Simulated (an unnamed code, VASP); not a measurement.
## Cross-check of AlGaN2 (GaN/AlN (10-10)) between VASP and the unnamed code

One calculation is typed for both programs; each brings its own data sets and cutoff. How far apart do they land? The structure shown is the end of the VASP relaxation below.

Method: plane waves, with VASP 6.6.1 beside it; single point at LDA, in the unnamed code.

## (1) Set-up

The cell holds 32 atoms: 8 Ga, 16 N and 8 Al. Its edges and angles: a = 3.158 Å, b = 5.148 Å, c = 21.463 Å, α = 90.0°, β = 90.0°, γ = 90.0°. It derives from GaN and AlN. As first built, before any earlier steps moved the atoms (in the runner's words): superlattice of 16 atoms of GaN and 16 of AlN on the GaN lattice. The structure's axis is c.

As a file:

```xyz
32
Lattice="3.1577 0.0000 0.0000 0.0000 5.1479 0.0000 0.0000 0.0000 21.4635" Properties=species:S:1:pos:R:3 pbc="T T T"
Ga    0.0000    0.0123   21.4533
Ga    0.0000    2.5823    1.8016
Ga    1.5789    0.0053    2.7255
Ga    1.5789    2.5761    4.5379
Ga    0.0000    0.0022    5.4556
Ga    0.0000    2.5792    7.2680
Ga    1.5789    0.0083    8.1919
Ga    1.5789    2.5862   10.0037
N     0.0000    1.9732   21.4237
N     0.0000    4.5235    1.8132
N     1.5789    1.9440    2.7140
N     1.5789    4.5134    4.5457
N     0.0000    1.9395    5.4478
N     0.0000    4.5179    7.2796
N     1.5789    1.9495    8.1803
N     1.5789    4.5472   10.0333
N     0.0000    1.9142   10.9070
N     0.0000    4.5141   12.6666
N     1.5789    1.9462   13.5184
N     1.5789    4.5247   15.3038
N     0.0000    1.9508   16.1532
N     0.0000    4.5201   17.9386
N     1.5789    1.9401   18.7904
N     1.5789    4.4881   20.5501
Al    0.0000    0.0072   10.8878
Al    0.0000    2.5841   12.6674
Al    1.5789    0.0115   13.5220
Al    1.5789    2.5888   15.2975
Al    0.0000    0.0148   16.1596
Al    0.0000    2.5854   17.9350
Al    1.5789    0.0101   18.7896
Al    1.5789    2.5811   20.5693
```

## (2) VASP: relaxation, LDA

This run makes the geometry at which the two programs are then compared.

Lines of VASP's logs that name or quote its potential files are left out.

Input file INCAR:

```
SYSTEM = AlGaN2
PREC = Normal
ENCUT = 520
EDIFF = 1E-05
NELM = 120
ISMEAR = 0
SIGMA = 0.05
LREAL = Auto
ALGO = Fast
GGA = CA
NBANDS = 128
LASPH = .TRUE.
LORBIT = 11
LWAVE = .FALSE.
LCHARG = .FALSE.
KPAR = 4
NCORE = 2
IBRION = 2
NSW = 60
ISIF = 2
EDIFFG = -0.03
POTIM = 0.4
MAXMIX = 40
ISYM = 2
```

Input file POSCAR:

```
AlGaN2
1.0
    3.1577047480      0.0000000000      0.0000000000
    0.0000000000      5.1479121830      0.0000000000
    0.0000000000      0.0000000000     21.4634669005
Ga N Al
8 16 8
Direct
    0.0000000000      0.0022231373      0.9995473361
    0.0000000000      0.5013371483      0.0838711836
    0.5000000000      0.0007475910      0.1269914964
    0.5000000000      0.5002053928      0.2113561397
    0.0000000000      0.0002053928      0.2542508223
    0.0000000000      0.5007475910      0.3386154656
    0.5000000000      0.0013371483      0.3817357784
    0.5000000000      0.5022231373      0.4660596259
    0.0000000000      0.3833541381      0.9982178232
    0.0000000000      0.8787739383      0.0844274360
    0.5000000000      0.3776864705      0.1265602537
    0.5000000000      0.8767953775      0.2117539305
    0.0000000000      0.3767953775      0.2538530325
    0.0000000000      0.8776864705      0.3390467093
    0.5000000000      0.3787739383      0.3811795260
    0.5000000000      0.8833541381      0.4673891398
    0.0000000000      0.3720381042      0.5082086403
    0.0000000000      0.8770760103      0.5901025624
    0.5000000000      0.3783244131      0.6298678424
    0.5000000000      0.8791638473      0.7129256951
    0.0000000000      0.3791638473      0.7526822309
    0.0000000000      0.8783244131      0.8357400826
    0.5000000000      0.3770760103      0.8755053636
    0.5000000000      0.8720381042      0.9573992857
    0.0000000000      0.0013262044      0.5073076684
    0.0000000000      0.5019587413      0.5901207022
    0.5000000000      0.0021919100      0.6300315637
    0.5000000000      0.5027975755      0.7126593397
    0.0000000000      0.0027975755      0.7529485853
    0.0000000000      0.5021919100      0.8355763623
    0.5000000000      0.0019587413      0.8754872238
    0.5000000000      0.5013262044      0.9583002576
```

Input file KPOINTS:

```
Automatic mesh
0
Gamma
7 5 1
0 0 0
```

Potentials, in the order of the species: Ga_d, N and Al (LDA family, release 64).

Started as:

```sh
$ mpirun -np 8 vasp_std
```

Numbers of over 12 decimals in the logs are rounded to 6 here.

The program printed:

```text
[banner, memory and clock lines left out]
running    8 mpi-ranks, on    1 nodes
[...]
LDA part: xc-table for (Slater(with rela. corr.)+CA(PZ))
 , standard interpolation
 POSCAR, INCAR and KPOINTS ok, starting setup
[...]
entering main loop
       N       E                     dE             d eps       ncg     rms          rms(c)
DAV:   1     0.300390237892E+04    0.30039E+04   -0.81833E+04  3648   0.246E+03
DAV:   2     0.640286237874E+03   -0.23636E+04   -0.21774E+04  3088   0.783E+02
DAV:   3    -0.180407742030E+03   -0.82069E+03   -0.76627E+03  4104   0.278E+02
DAV:   4    -0.271628362341E+03   -0.91221E+02   -0.89545E+02  3616   0.102E+02
[...]
RMM:  16    -0.242584101151E+03   -0.19187E-04   -0.31359E-04  3605   0.493E-02    0.108E-02
RMM:  17    -0.242584115314E+03   -0.14163E-04   -0.15354E-04  2999   0.255E-02    0.423E-03
RMM:  18    -0.242584118365E+03   -0.30509E-05   -0.41758E-05  2684   0.191E-02
   1 F= -.24258412E+03 E0= -.24258412E+03  d E =-.242584E+03
[...]
N       E                     dE             d eps       ncg     rms          rms(c)
DAV:   1    -0.242584092691E+03    0.22624E-04   -0.26303E-01  3296   0.164E+00    0.744E-02
RMM:   2    -0.242585000678E+03   -0.90799E-03   -0.98151E-03  4216   0.415E-01    0.472E-02
RMM:   3    -0.242585155609E+03   -0.15493E-03   -0.22959E-03  4627   0.161E-01    0.303E-02
RMM:   4    -0.242585161025E+03   -0.54166E-05   -0.39943E-04  3969   0.655E-02    0.236E-02
RMM:   5    -0.242585156337E+03    0.46885E-05   -0.11642E-04  3666   0.403E-02    0.105E-02
RMM:   6    -0.242585156707E+03   -0.37062E-06   -0.26684E-05  2399   0.183E-02
   2 F= -.24258516E+03 E0= -.24258516E+03  d E =-.103834E-02
 trial-energy change:   -0.001038  1 .order   -0.001004   -0.001967   -0.000041
 step:   1.0215(harm=  1.0215)  dis= 0.00252  next Energy=  -242.585123 (dE=-0.100E-02)
 reached required accuracy - stopping structural energy minimisation
```

Hardware: 8 MPI ranks of Intel Xeon 6975P-C (Granite Rapids), shared host.

OUTCAR, selected parts (step 2):

```text
  Total       -9.8623520    -16.0728544     -0.1900231      0.0000000      0.0000000      0.0000000
  in kB      -45.2885650    -73.8075978     -0.8725985      0.0000000      0.0000000      0.0000000
  external PRESSURE =     -39.9895871 kB  Pullay stress =       0.0000000 kB

 POSITION                                       TOTAL-FORCE (eV/Angst)
 -----------------------------------------------------------------------------------
      0.00000      0.01226     21.45327         0.000000      0.003195     -0.010299
      0.00000      2.58228      1.80162         0.000000      0.015095     -0.013565
      1.57885      0.00526      2.72552         0.000000      0.005075     -0.006631
      1.57885      2.57614      4.53792         0.000000      0.006322     -0.013600
      0.00000      0.00218      5.45562         0.000000      0.006322      0.013600
      0.00000      2.57921      7.26802         0.000000      0.005075      0.006631
      1.57885      0.00832      8.19192         0.000000      0.015095      0.013565
      1.57885      2.58621     10.00374         0.000000      0.003195      0.010299
      0.00000      1.97323     21.42371         0.000000      0.004539      0.004356
      0.00000      4.52350      1.81319         0.000000      0.013723      0.017871
      1.57885      1.94399      2.71395         0.000000      0.014119      0.006251
      1.57885      4.51343      4.54573         0.000000      0.009849      0.006257
      0.00000      1.93947      5.44781         0.000000      0.009849     -0.006257
      0.00000      4.51795      7.27959         0.000000      0.014119     -0.006251
[...]
-----------------------------------------------------------------------------------
    total drift:                                0.000000      0.061145     -0.032488

  FREE ENERGIE OF THE ION-ELECTRON SYSTEM (eV)
  ---------------------------------------------------
  free  energy   TOTEN  =      -242.5851567073 eV

  energy  without entropy=     -242.5851567073  energy(sigma->0) =     -242.58515671

 reached required accuracy - stopping structural energy minimisation

[... 3 further parts left out ...]
[key lines of the parts left out:]
E-fermi :   5.9815
```

## (3) the unnamed code: single point, LDA

The unnamed code runs on its default PAW (the set named soft_2) files.

The same cell, functional (in two slightly different forms), mesh and smearing now go to the unnamed code, which takes its cutoff from its data sets.

Input file input.yaml:

```yaml
crystal:
  lattice:
    - [3.15770475, 0.0, 0.0]
    - [0.0, 5.14791218, 0.0]
    - [0.0, 0.0, 21.4634669]
  atoms:
    - { symbol: Ga, position: [0.0, 0.0023807, 0.9995248] }
    - { symbol: Ga, position: [0.0, 0.50161702, 0.08393877] }
    - { symbol: Ga, position: [0.5, 0.00102094, 0.12698424] }
    - { symbol: Ga, position: [0.5, 0.50042393, 0.21142511] }
    - { symbol: Ga, position: [0.0, 0.00042393, 0.25418185] }
    - { symbol: Ga, position: [0.0, 0.50102094, 0.33862273] }
    - { symbol: Ga, position: [0.5, 0.00161702, 0.38166819] }
    - { symbol: Ga, position: [0.5, 0.5023807, 0.46608217] }
    - { symbol: "N", position: [0.0, 0.3833076, 0.99814776] }
    - { symbol: "N", position: [0.0, 0.87870654, 0.08447803] }
    - { symbol: "N", position: [0.5, 0.3776272, 0.1264453] }
    - { symbol: "N", position: [0.5, 0.87674932, 0.21178932] }
    - { symbol: "N", position: [0.0, 0.37674932, 0.25381764] }
    - { symbol: "N", position: [0.0, 0.8776272, 0.33916166] }
    - { symbol: "N", position: [0.5, 0.37870654, 0.38112893] }
    - { symbol: "N", position: [0.5, 0.8833076, 0.4674592] }
    - { symbol: "N", position: [0.0, 0.37183252, 0.50816466] }
    - { symbol: "N", position: [0.0, 0.87687797, 0.59014748] }
    - { symbol: "N", position: [0.5, 0.37804709, 0.62983219] }
    - { symbol: "N", position: [0.5, 0.8789415, 0.71301822] }
    - { symbol: "N", position: [0.0, 0.3789415, 0.75258971] }
    - { symbol: "N", position: [0.0, 0.87804709, 0.83577573] }
    - { symbol: "N", position: [0.5, 0.37687797, 0.87546044] }
    - { symbol: "N", position: [0.5, 0.87183252, 0.95744326] }
    - { symbol: Al, position: [0.0, 0.00139443, 0.50727003] }
    - { symbol: Al, position: [0.0, 0.50196579, 0.59018537] }
    - { symbol: Al, position: [0.5, 0.00222449, 0.62999995] }
    - { symbol: Al, position: [0.5, 0.50288296, 0.71272096] }
    - { symbol: Al, position: [0.0, 0.00288296, 0.75288697] }
    - { symbol: Al, position: [0.0, 0.50222449, 0.83560798] }
    - { symbol: Al, position: [0.5, 0.00196579, 0.87542255] }
    - { symbol: Al, position: [0.5, 0.50139443, 0.9583379] }
hamiltonian:
  xc: lda
  pseudopotentials: { kind: paw }
kpoints:
  mp_grid: { grid: [7, 5, 1] }
scf:
  occupations: { method: gaussian, width: 0.05 }
  n_extra_bands: 12
output:
  forces: true
  eigenvalues: true
  write_density: true
  write_potential: true
  elf: true
  volumetric_format: npy
```

Started as:

```sh
$ dft run input.yaml --threads 8 --pin off --max-ram 18432MiB --backend cpu --events-out ev --progress --plain --runs-dir out
```

The program printed:

```text
Warning: the atoms were moved onto the symmetric positions of the space group found under crystal.symmetry.tolerance 1.0e-5 (fractional; no operation is sought that the atoms, as they stand in a round, miss by more than twice it, and no atom is moved by as much as it), and the run uses the moved positions. Before a round's move an operation carried an atom to 1.04e-5 Å from where it should land, the largest such dist [...]
scf.n_extra_bands = 12 over 104 filled bands (N_el = 208.0): the run solves 116 bands
Engine: dft, aarch64-unknown-linux-gnu
Pseudopotentials: kind: paw
Pseudopotential: Ga, paw, valence charge 13, recommended cutoff 420 eV (normal), Ga.paw
Pseudopotential: N, paw, valence charge 5, recommended cutoff 420 eV (normal), N.paw
Pseudopotential: Al, paw, valence charge 3, recommended cutoff 420 eV (normal), Al.paw
Functional definition: SPW92
  exchange = slater_x
  correlation = pw_c
Crystal: 32 atoms, lattice volume = 348.901 Å³
Basis set: ecut = 420 eV, 6801 PW (Γ)
Bands: 116, of which v1, the nominal top of the filled ones, is band 104 counted from 1 (103 counted from 0)
Symmetry: 4 space group operations
Space group: Pmn21 (ITA 31), of the structure as read, at distance tolerance 7.0e-5 Å
k-points: 12 of 35 (time reversal used)
Non-local potential: Ga, projectors of the file, l = 0: 2, l = 1: 2, l = 2: 3, l = 3: 1
Non-local potential: N, projectors of the file, l = 0: 2, l = 1: 2, l = 2: 1
Non-local potential: Al, projectors of the file, l = 0: 2, l = 1: 2, l = 2: 1
PAW form: soft (Blöchl's): semilocal exchange-correlation on the pseudo side does not see the compensation charge
PAW frozen core: Ga, regenerated for the run's functional, and the local potential with it (the file was generated under x = pbe(κ = 0.804, μ = 0.219515), c = pbe(β = 0.066725))
PAW frozen core: N, regenerated for the run's functional, and the local potential with it (the file was generated under x = pbe(κ = 0.804, μ = 0.219515), c = pbe(β = 0.066725))
PAW frozen core: Al, regenerated for the run's functional, and the local potential with it (the file was generated under x = pbe(κ = 0.804, μ = 0.219515), c = pbe(β = 0.066725))
PAW one-centre angular grid: Ga, 590 points (default); XC on 64 Gauss nodes
PAW one-centre angular grid: N, 110 points (default); XC on 64 Gauss nodes
PAW one-centre angular grid: Al, 110 points (default); XC on 64 Gauss nodes
Initial density: superposition of atomic densities (neutral atoms: chi_scale 0, normalization atom), corrected by the library's trained network
Initial wavefunctions: pseudopotential atomic-orbital guess
Functional: x = slater, c = lda
SCF iter   1: F=—  HF=-39775.338005 eV  |F-HF|=—  |Δ(HF+E_count)|=         —  Δρ=1.16e-2  dr2=5.12e-1  ethr=1.77e-3  ⟨swp⟩=5.8  Hψ=5986  notcnv=0
preconditioner: auto → Resta (q_TF=auto, 2.503 Å⁻¹)  ε∞=5.2  [insulator: Δε(μ)=2.529 eV  Ē_g=13.922 eV  σ=0.050 eV  W_gap=1.00  n_scr=102 (ndim 8)  ℏωp=28.7 eV  f_vac=0.000  D(μ)=0.00/eV (n_scr^D=0)  ε∞_Penn≈5.2]
SCF iter   2: F=—  HF=-39775.195209 eV  |F-HF|=—  |Δ(HF+E_count)|=   1.43e-1  Δρ=3.41e-3  dr2=3.33e-2  ethr=2.46e-4  ⟨swp⟩=2.0  Hψ=2294  notcnv=0  defer=68
SCF iter   3: F=—  HF=-39775.186418 eV  |F-HF|=—  |Δ(HF+E_count)|=   8.79e-3  Δρ=1.54e-3  dr2=6.55e-3  ethr=1.60e-5  ⟨swp⟩=2.2  Hψ=1537  notcnv=0  defer=68
SCF iter   4: F=—  HF=-39775.184209 eV  |F-HF|=—  |Δ(HF+E_count)|=   2.21e-3  Δρ=2.13e-4  dr2=1.34e-4  ethr=3.15e-6  ⟨swp⟩=2.0  Hψ=1835  notcnv=0  defer=68
SCF iter   5: F=—  HF=-39775.184211 eV  |F-HF|=—  |Δ(HF+E_count)|=   1.93e-6  Δρ=1.39e-4  dr2=6.17e-5  ethr=6.46e-8  ⟨swp⟩=2.0  Hψ=2568  notcnv=0  defer=68
SCF iter   6: F=—  HF=-39775.184366 eV  |F-HF|=—  |Δ(HF+E_count)|=   1.55e-4  Δρ=2.39e-5  dr2=2.45e-6  ethr=2.97e-8  ⟨swp⟩=2.0  Hψ=2629  notcnv=0  defer=68
SCF iter   7: F=—  HF=-39775.184366 eV  |F-HF|=—  |Δ(HF+E_count)|=   3.63e-7  Δρ=1.13e-5  dr2=4.13e-7  ethr=1.18e-9  ⟨swp⟩=2.2  Hψ=1939  notcnv=0  defer=68
SCF iter   8: F=-39775.184366 eV  HF=-39775.184366 eV  |F-HF|=5.71e-8  |Δ(HF+E_count)|=   9.25e-8  Δρ=3.77e-6  dr2=5.28e-8  ethr=4.81e-11  ⟨swp⟩=14.2  Hψ=10662  notcnv=0
SCF 1 converged in 8 iterations: F = -39775.184366 eV  dr2 = 5.28e-8
  greatest PAW one-centre occupation: 0.996 electrons in one spin orbital (limit 2), on the Ga atom at site 0 (counted from 0), in its partial waves of l = 2
SCF converged after 8 iterations
Free energy (F): -39775.184366 eV
Harris-Foulkes:  -39775.184366 eV  (|F-HF|=5.71e-8)
Internal energy: -39775.184366 eV  (E = F + TS)
E sigma→0 (E₀):  -39775.184366 eV
Fermi energy:    9.700683 eV
--- Per-component energies (eV) ---
  E_band       = -51.503473
  E_kinetic    = 3244.174531
  E_local      = -45714.701415  (includes V_loc(G=0)·N_el)
  E_nonlocal   = 4279.670108
  E_hartree    = 21898.422613
  E_xc         = -1826.694822
  E_vxc        = -1933.477103  (∫ρ·V_xc dr)
  E_paw        = -20775.541498  (= ΣΔE_a)
  E_vpaw       = -3724.005082  (= ΣTr[D̂ρ^β])
  E_aug_tail   = 0.000765  (compensation charges beyond the density's cutoff)
  E_ewald      = -896.068924
  E_core_change = 15.554276  (= ΣΔE_core)
  E_smearing   = -0.000000  (= −TS)
  E_closure    = -0.000000  (closes the sum)
  Σ components = -39775.184366   (vs F -39775.184366, Δ=0.00e0)
--- Forces (eV/Å), atoms counted from 1 ---
  atom   1  Ga    -0.00000000    -0.01097015    -0.00080844
  atom   2  Ga    -0.00000000     0.00218550    -0.02466937
  atom   3  Ga    -0.00000000     0.01592758    -0.03901153
  atom   4  Ga     0.00000000     0.00629793    -0.00608519
  atom   5  Ga     0.00000000     0.00629793     0.00608519
  atom   6  Ga    -0.00000000     0.01592758     0.03901153
  atom   7  Ga    -0.00000000     0.00218550     0.02466937
  atom   8  Ga    -0.00000000    -0.01097015     0.00080844
  atom   9  N      0.00000000    -0.00718810     0.03081207
  atom  10  N      0.00000000     0.01763636     0.01784602
  atom  11  N      0.00000000     0.01770520     0.00476683
  atom  12  N      0.00000000     0.01389685     0.00691034
  atom  13  N      0.00000000     0.01389685    -0.00691034
  atom  14  N      0.00000000     0.01770520    -0.00476683
  atom  15  N      0.00000000     0.01763636    -0.01784602
  atom  16  N      0.00000000    -0.00718810    -0.03081207
  atom  17  N      0.00000000     0.02343864    -0.02162838
  atom  18  N      0.00000000    -0.00281721     0.00366360
  atom  19  N      0.00000000    -0.00507296     0.01447284
  atom  20  N      0.00000000    -0.00291727     0.00290215
  atom  21  N      0.00000000    -0.00291727    -0.00290215
  atom  22  N      0.00000000    -0.00507296    -0.01447284
  atom  23  N      0.00000000    -0.00281721    -0.00366360
  atom  24  N      0.00000000     0.02343864     0.02162838
  atom  25  Al     0.00000000    -0.00241999     0.01162603
  atom  26  Al    -0.00000000    -0.01998090    -0.00192270
  atom  27  Al    -0.00000000    -0.02292558     0.00388557
  atom  28  Al    -0.00000000    -0.02278464     0.00411015
  atom  29  Al    -0.00000000    -0.02278464    -0.00411015
  atom  30  Al    -0.00000000    -0.02292558    -0.00388557
  atom  31  Al    -0.00000000    -0.01998090     0.00192270
  atom  32  Al     0.00000000    -0.00241999    -0.01162603
  max |Σ_I F_I| component: 2.25e-5 eV/Å
--- Band table (eV; the first three rows and the last of 12) ---
  k-point 0: bands = [... 100 lower, 8.1519, 8.2640, 8.3424, 8.4114, 10.9900, 11.9808, 12.2578, 13.1945, ... 8 higher]
  k-point 1: bands = [... 100 lower, 7.8627, 8.0211, 8.1904, 8.2954, 11.7294, 12.4343, 12.6874, 12.8496, ... 8 higher]
  k-point 2: bands = [... 100 lower, 7.7063, 7.7332, 7.9552, 8.0065, 12.5738, 12.8113, 12.8550, 12.9118, ... 8 higher]
  k-point 11: bands = [... 100 lower, 6.9780, 6.9898, 7.0475, 7.0613, 12.6817, 12.6992, 13.1637, 13.1875, ... 8 higher]
```

The job ended after 22 s (8 threads of Arm Neoverse N1, shared host; peak memory 1.8 GiB; 2.8 min of CPU time).

## (4) Differences

Known differences besides the potentials themselves: the two LDA forms differ slightly; the cutoff is 420 eV in the unnamed code and 520 eV in VASP (PREC = Normal, projectors in real space); VASP's log shows a relativistic correction to its local exchange, the unnamed code's none. Total energies have different zeros and are not compared.

Both answers:

```csv
quantity,unnamed code,VASP,difference
gap on the k mesh (eV),2.579,2.592,-0.014
```

At this near-relaxed geometry the largest component of a force difference is 32 meV/Å. A gap on the mesh is an upper bound, since the band edges may lie between its points.

## (5) Outcome

- difference in gap on the k mesh (single point, LDA): -0.014 eV
- r.m.s. force difference (single point, LDA): 9.9 meV/Å

In words: The r.m.s. force difference is 9.9 meV/Å (single point, LDA), within the 12 meV/Å picked in this series as the mark of a large difference. Such differences can come from data sets, numerical settings and the points named under the comparisons, not from the functional's error against experiment.

[Lines on the potential files, build, host, timing and source positions are cut from VASP's logs without a mark.]

[Logs are printed without paths, hosts, clocks, repeated set-up lines and the standing remarks that a program may print on its own settings, such as how far it seeks lower states.]

[Hosts, paths, dates, database ids (printed as entryN), source tags and the programs' standing remarks are cut or masked in the printed files.]
